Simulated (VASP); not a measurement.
# Ta2O5 (P1) in VASP: single point with r2SCAN

Aim: the single point of Ta2O5 with r2SCAN.

Everything below comes from runs of VASP 6.6.1. Logs are shortened: lines on timing, memory, paths and dates and some standing lists are left out, and cuts for length are marked.

## 1. The cell of the first run

The typed cell holds 7 atoms: a = 3.533 Å, b = 3.532 Å, c = 5.787 Å, α = 76.86°, β = 77.41°, γ = 84.89°.

## 2. Single point, r2SCAN

File POSCAR:

```
Ta2O5
1.0
    2.6068336300      2.3841867100      0.0268455600
    2.6060615300     -2.3833281700      0.0097444400
    1.7849762600     -0.0199358200     -5.5049412700
Ta O
2 5
Direct
    0.2300440200      0.2243369300      0.7378498500
    0.7984887800      0.7842448100      0.2761298600
    0.3330137000      0.0570630100      0.0576610600
    0.9952269600      0.6563271900      0.9260629700
    0.7464630100      0.4130822800      0.6758577700
    0.5614658100      0.2257259700      0.3308136000
    0.1892958700      0.7969547200      0.5010875600
```

File INCAR.step1:

```
SYSTEM = Ta2O5
PREC     = Accurate       ! precision mode
ENCUT    = 520            ! plane-wave cutoff, eV
ISMEAR   = 1              ! smearing method
SIGMA    = 0.0118         ! smearing width, eV
LREAL    = .False.        ! projectors in reciprocal space
LASPH    = .True.         ! aspherical terms in the spheres
NELM     = 100            ! most SCF steps
NBANDS   = 35             ! bands
GGA      = PE             ! functional
ALGO     = Normal         ! electronic algorithm
EDIFF    = 1E-4           ! SCF threshold, eV
LWAVE    = .True.         ! write WAVECAR
LCHARG   = .False.        ! write CHGCAR
```

File INCAR.step2:

```
SYSTEM = Ta2O5
PREC     = Accurate       ! precision mode
ENCUT    = 520            ! plane-wave cutoff, eV
EDIFF    = 1E-6           ! SCF threshold, eV
ISMEAR   = 1              ! smearing method
SIGMA    = 0.0118         ! smearing width, eV
LREAL    = .False.        ! projectors in reciprocal space
LASPH    = .True.         ! aspherical terms in the spheres
NELM     = 100            ! most SCF steps
ALGO     = Normal         ! electronic algorithm
ISIF     = 2              ! what is computed and relaxed
LWAVE    = .False.        ! write WAVECAR
LCHARG   = .False.        ! write CHGCAR
METAGGA  = R2SCAN         ! meta-GGA
LMIXTAU  = .True.       
NBANDS   = 35             ! bands
ISTART   = 1
```

File KPOINTS:

```
Automatic mesh
0
Gamma
  5 5 3
  0 0.5 0
```

Potentials or basis: VASP PAW PBE potentials, release 64 (Ta_pv, O).

On the command line:

```sh
$ cat potpaw_PBE.64/Ta_pv/POTCAR potpaw_PBE.64/O/POTCAR > POTCAR
$ cp INCAR.step1 INCAR
$ mpirun -np 1 vasp_std > vasp.out
$ cp INCAR.step2 INCAR
$ mpirun -np 1 vasp_std > vasp.out
```

OUTCAR:

```text
SYSTEM = Ta2O5
   PREC = Accurate
   ENCUT = 520
   EDIFF = 1E-6
   ISMEAR = 1
   LREAL = .False.
   LASPH = .True.
   NELM = 100
   ISIF = 2
   METAGGA = R2SCAN
   ISTART = 1

 ion  position               nearest neighbor table
   1  0.230  0.224  0.738-   5 1.86   3 1.91   5 1.93   4 2.08   7 2.18   4 2.19   7 2.29   6 2.39
                             2 3.25   2 3.32   2 3.49   2 3.55
   2  0.798  0.784  0.276-   6 1.76   7 2.10   4 2.13   6 2.14   3 2.20   7 2.26   3 2.30   5 2.36
                             1 3.25   1 3.32   1 3.49   1 3.55
   3  0.333  0.057  0.058-   1 1.91   2 2.20   2 2.30
   4  0.995  0.656  0.926-   1 2.08   2 2.13   1 2.19
   5  0.746  0.413  0.676-   1 1.86   1 1.93   2 2.36
   6  0.561  0.226  0.331-   2 1.76   2 2.14   1 2.39
   7  0.189  0.797  0.501-   2 2.10   1 2.18   2 2.26   1 2.29

  LATTYP: Found a triclinic cell.
 ALAT       =     3.5327961343
 B/A-ratio  =     1.3495105384
 C/A-ratio  =     1.8444611926
 COS(alpha) =     0.0063269036
 COS(beta)  =     0.3967996916
 COS(gamma) =     0.6750148379

  Lattice vectors:

 A1 = (   2.6068336300,   2.3841867100,   0.0268455600)
 A2 = (   0.0007721000,   4.7675148800,   0.0171011200)
 A3 = (   3.4279189000,   0.0207943600,   5.5415312700)

Analysis of symmetry for initial positions (statically):
=====================================================================
 Subroutine PRICEL returns:
 Original cell was already a primitive cell.

 Routine SETGRP: Setting up the symmetry group for a
 triclinic supercell.

 Subroutine GETGRP returns: Found  1 space group operations
 (whereof  1 operations were pure point group operations)
 out of a pool of  2 trial point group operations.

The static configuration has the point symmetry C_1 .

Analysis of symmetry for dynamics (positions and initial velocities):
=====================================================================
 Subroutine PRICEL returns:
 Original cell was already a primitive cell.

 Routine SETGRP: Setting up the symmetry group for a
 triclinic supercell.

 Subroutine GETGRP returns: Found  1 space group operations
 (whereof  1 operations were pure point group operations)
 out of a pool of  2 trial point group operations.

The dynamic configuration has the point symmetry C_1 .

 Subroutine INISYM returns: Found  1 space group operations
 (whereof  1 operations are pure point group operations),
 and found     1 'primitive' translations

----------------------------------------------------------------------------------------

                                     Primitive cell

  volume of cell :      68.5607

  direct lattice vectors                    reciprocal lattice vectors
     2.606833630  2.384186710  0.026845560     0.191367259  0.209502038  0.061292101
     2.606061530 -2.383328170  0.009744440     0.191425554 -0.210009259  0.062830239
     1.784976260 -0.019935820 -5.504941270     0.001272075  0.000649921 -0.181244864

  length of vectors
     3.532796134  3.531558412  5.787133666     0.290291669  0.291024519  0.181250494

  position of ions in fractional coordinates (direct lattice)
     0.230044020  0.224336930  0.737849850
     0.798488780  0.784244810  0.276129860
     0.333013700  0.057063010  0.057661060
     0.995226960  0.656327190  0.926062970
     0.746463010  0.413082280  0.675857770
     0.561465810  0.225725970  0.330813600
     0.189295870  0.796954720  0.501087560

  ion indices of the primitive-cell ions
   primitive index   ion index
                 1           1
                 2           2
                 3           3
                 4           4
                 5           5
                 6           6
                 7           7

----------------------------------------------------------------------------------------

 KPOINTS: Automatic mesh

Automatic generation of k-mesh.
 Grid dimensions read from file:
 generate k-points for:    5    5    3

 Generating k-lattice:

  Cartesian coordinates                     Fractional coordinates (reciprocal lattice)
     0.038273452  0.041900408  0.012258420     0.200000000  0.000000000  0.000000000
     0.038285111 -0.042001852  0.012566048    -0.000000000  0.200000000  0.000000000
     0.000424025  0.000216640 -0.060414955     0.000000000 -0.000000000  0.333333333

  Length of vectors
     0.058058334  0.058204904  0.060416831

  Shift w.r.t. Gamma in fractional coordinates (k-lattice)
     0.000000000  0.500000000  0.000000000

 Subroutine IBZKPT returns following result:
 ===========================================

 Found     38 irreducible k-points:

 Following reciprocal coordinates:
            Coordinates               Weight
 -0.000000  0.100000  0.000000      2.000000
  0.200000  0.100000  0.000000      2.000000
  0.400000  0.100000  0.000000      2.000000
 -0.400000  0.100000 -0.000000      2.000000
 -0.200000  0.100000 -0.000000      2.000000
  0.000000  0.300000  0.000000      2.000000
[... 16 lines left out ...]
 -0.200000  0.300000  0.333333      2.000000
 -0.000000  0.500000  0.333333      2.000000
 [... further k-points ...]
   k-points           NKPTS =     38   k-points in BZ     NKDIM =     38   number of bands    NBANDS=     35
   number of dos      NEDOS =    301   number of ions     NIONS =      7
   total plane-waves  NPLWV =  37632
   dimension x,y,z NGX =    28 NGY =   28 NGZ =   48
   dimension x,y,z NGXF=    56 NGYF=   56 NGZF=   96
   ions per type =               2   5
   NGX,Y,Z   is equivalent  to a cutoff of  13.18, 13.18, 13.79 a.u.
   NGXF,Y,Z  is equivalent  to a cutoff of  26.35, 26.36, 27.58 a.u.
 SYSTEM =  Ta2O5
   PREC   = accura    normal or accurate (medium, high low for compatibility)
   ISTART =      1    job   : 0-new  1-cont  2-samecut
   ICHARG =      0    charge: 1-file 2-atom 10-const
   ISPIN  =      1    spin polarized calculation?
   LNONCOLLINEAR =      F non collinear calculations
   LSORBIT =      F    spin-orbit coupling
   LASPH  =      T    aspherical Exc in radial PAW
   ENCUT  =  520.0 eV  38.22 Ry    6.18 a.u.   6.57  6.57 10.76*2*pi/ulx,y,z
   NELM   =    100;   NELMIN=  2; NELMDL=  0     # of ELM steps
   EDIFF  = 0.1E-05   stopping-criterion for ELM
   LREAL  =      F    real-space projection
   EDIFFG = 0.1E-04   stopping-criterion for IOM
   NSW    =      0    number of steps for IOM
   IBRION =     -1    ionic relax: 0-MD 1-quasi-New 2-CG
   NFREE  =      0    steps in history (QN), initial steepest desc. (CG)
   ISIF   =      2    stress and relaxation
   ISYM   =      2    0-nonsym 1-usesym 2-fastsym
   POTIM  = 0.5000    time-step for ionic-motion
   TEBEG  =    0.0;   TEEND  =   0.0 temperature during run
   PSTRESS=    0.0 pullay stress
   NELECT =      52.0000    total number of electrons
   NUPDOWN=      -1.0000    fix difference up-down
   EMIN   =  10.00;   EMAX   =-10.00  energy-range for DOS
   EFERMI =   0.00;   METHOD = LEGACY
   ISMEAR =     1;   SIGMA  =   0.01  broadening in eV -4-tet -1-fermi 0-gaus
   EFERMI_NEDOS =   21; number of points for ismear=-14 and -15
   IALGO  =     38    algorithm
   IMIX   =      4    mixing-type and parameters
     AMIX     =   0.40;   BMIX     =  1.00
     AMIX_MAG =   1.60;   BMIX_MAG =  1.00
  volume/ion in A,a.u.               =       9.79        66.10
  Fermi-wavevector in a.u.,A,eV,Ry     =   1.492969  2.821303 30.326800  2.228957
  Thomas-Fermi vector in A             =   2.605429
   LORBIT       =      0    0 simple, 1 ext, 2 COOP (PROOUT), +10 PAW based schemes
   METAGGA = R2SCAN    functional components
   LHFCALC =     F    Hartree Fock is set to
   AEXX    =    0.0000 exact exchange contribution
   IVDW    =     0    specifies the selected vdW correction
   LEPSILON=     F    determine dielectric tensor
   LRPA    =     F    only Hartree local field effects (RPA)
 non-spin polarized calculation
 Methfessel and Paxton  Order N= 1 SIGMA  =   0.01
  energy-cutoff  :      520.00
  volume of cell :       68.56
 maximum number of plane-waves:      1864
 NGX is ok and might be reduce to    28
   NGX = 13   NGY = 13   NGZ = 21

 number of electron      52.0000005 magnetization

 Free energy of the ion-electron system (eV)
  ---------------------------------------------------
  ext. energy  EPLUGINS =         0.00000000
  ---------------------------------------------------
  free energy    TOTEN  =      -142.67799370 eV

  energy without entropy =     -142.67799370  energy(sigma->0) =     -142.67799370

 E-fermi :   5.6791     XC(G=0): -13.1027

 val. band max:        5.6248563576   @ k =   0.4000   0.5000   0.0000
 cond. band min:       6.8950912977   @ k =  -0.0000   0.1000   0.0000
 fundamental gap:      1.2702349401
 Fermi energy:         5.6791025185

 k-point     1 :      -0.0000    0.1000    0.0000
  band No.  band energies     occupation
      1     -32.0776      2.00000
      2     -31.8572      2.00000
      3     -31.6683      2.00000
      4     -31.4549      2.00000
      5     -31.3467      2.00000
      6     -31.2300      2.00000
[... 27 lines left out ...]
     34      11.9437      0.00000
     35      12.3396      0.00000

 k-point     2 :       0.2000    0.1000    0.0000
  band No.  band energies     occupation
      1     -32.0863      2.00000
      2     -31.8293      2.00000
      3     -31.7020      2.00000
      4     -31.5437      2.00000
      5     -31.3650      2.00000
      6     -31.2367      2.00000
[... 27 lines left out ...]
     34      11.7943      0.00000
     35      12.1651      0.00000

 k-point     3 :       0.4000    0.1000    0.0000
  band No.  band energies     occupation
      1     -32.1087      2.00000
      2     -31.8052      2.00000
      3     -31.7510      2.00000
      4     -31.6800      2.00000
      5     -31.3839      2.00000
      6     -31.2360      2.00000
[... 27 lines left out ...]
     34      11.6576      0.00000
     35      12.4050      0.00000
[... 723 lines left out ...]
 k-point    23 :      -0.2000    0.3000    0.3333
  band No.  band energies     occupation
      1     -32.1861      2.00000
      2     -31.8131      2.00000
      3     -31.7289      2.00000
      4     -31.5402      2.00000
      5     -31.3621      2.00000
      6     -31.3085      2.00000
[... 27 lines left out ...]
     34      11.5688      0.00000
     35      12.0921      0.00000

 k-point    24 :      -0.0000    0.5000    0.3333
  band No.  band energies     occupation
      1     -32.2481      2.00000
      2     -31.8213      2.00000
      3     -31.6935      2.00000
      4     -31.4759      2.00000
      5     -31.3535      2.00000
      6     -31.3260      2.00000
[... 27 lines left out ...]
     34      11.7601      0.00000
     35      12.9754      0.00000

 [... further k-points ...]

------------------------ aborting loop because EDIFF is reached ----------------------------------------

  FORCE on cell =-STRESS in cart. coord.  units (eV):
  Direction    XX          YY          ZZ          XY          YZ          ZX
  --------------------------------------------------------------------------------------
  -------------------------------------------------------------------------------------
  Total       19.3779103      3.5310732      2.6636404      0.8283964     -1.5817840      0.4446950
  in kB      452.8372997     82.5167224     62.2459146     19.3585788    -36.9642949     10.3919602
  external PRESSURE =     199.1999789 kB  Pullay stress =       0.0000000 kB

 VOLUME and BASIS-vectors are now :
 -----------------------------------------------------------------------------
  energy-cutoff  :      520.00
  volume of cell :       68.56
      direct lattice vectors                 reciprocal lattice vectors
     2.606833630  2.384186710  0.026845560     0.191367259  0.209502038  0.061292101
     2.606061530 -2.383328170  0.009744440     0.191425554 -0.210009259  0.062830239
     1.784976260 -0.019935820 -5.504941270     0.001272075  0.000649921 -0.181244864

 POSITION                                       TOTAL-FORCE (eV/Angst)
 -----------------------------------------------------------------------------------
      2.50137     -0.00091     -4.05346        -0.539974      1.522894     -1.329703
      4.61820      0.02913     -1.49100        -1.447111      4.009513      1.130234
      1.11974      0.65682     -0.30792        -1.633463      0.179689     -0.606313
      5.95782      0.79010     -5.06481         1.391516     -1.244942     -1.493920
      4.22881      0.78172     -3.69649        -4.535220     -2.596056      2.152260
      2.64240      0.79407     -1.80384         7.392199     -3.679527     -0.685088
      3.46481     -1.45808     -2.74561        -0.627947      1.808430      0.832530
 -----------------------------------------------------------------------------------
    total drift:                               -0.001070      0.000006      0.000596

  FREE ENERGIE OF THE ION-ELECTRON SYSTEM (eV)
  ---------------------------------------------------
  free  energy   TOTEN  =      -142.6779936982 eV

  energy  without entropy=     -142.6779936982  energy(sigma->0) =     -142.67799370
```

It took 4.1 min on 1 thread of Intel Xeon Platinum 8488C (Sapphire Rapids), shared host; peak memory 0.23 GiB.

What came out:

- Free energy: -142.6780 eV
- Pressure: 19.9 GPa
- Largest force: 8.286 eV/Å
- Band gap on the k mesh: 1.27 eV (least direct gap 1.92 eV)

Forces on the atoms (eV/Å):
```
Ta  -0.540  1.523 -1.330
Ta  -1.447  4.010  1.130
O   -1.633  0.180 -0.606
O    1.392 -1.245 -1.494
O   -4.535 -2.596  2.152
O    7.392 -3.680 -0.685
O   -0.628  1.808  0.833
```

Stress tensor (GPa, compression positive):
```
45.28  1.94  1.04
 1.94  8.25 -3.70
 1.04 -3.70  6.22
```

Levels at points of the mesh, in eV from the valence-band top:
| k point | band 22 | band 23 | band 24 | band 25 | band 26 | band 27 | band 28 | band 29 | band 30 | band 31 |
| --- | --- | --- | --- | --- | --- | --- | --- | --- | --- | --- |
| (0.00, 0.50, 0.00) | -3.38 | -2.81 | -2.13 | -1.29 | -0.78 | 1.72 | 2.32 | 3.20 | 3.38 | 4.07 |

Caveat: the cell stands under pressure; the PAW data sets were made with another functional, which shifts forces and pressure a little; spin-orbit coupling is left out, which moves the levels of the heavy elements; a shifted mesh leaves out Γ, where band edges can lie.
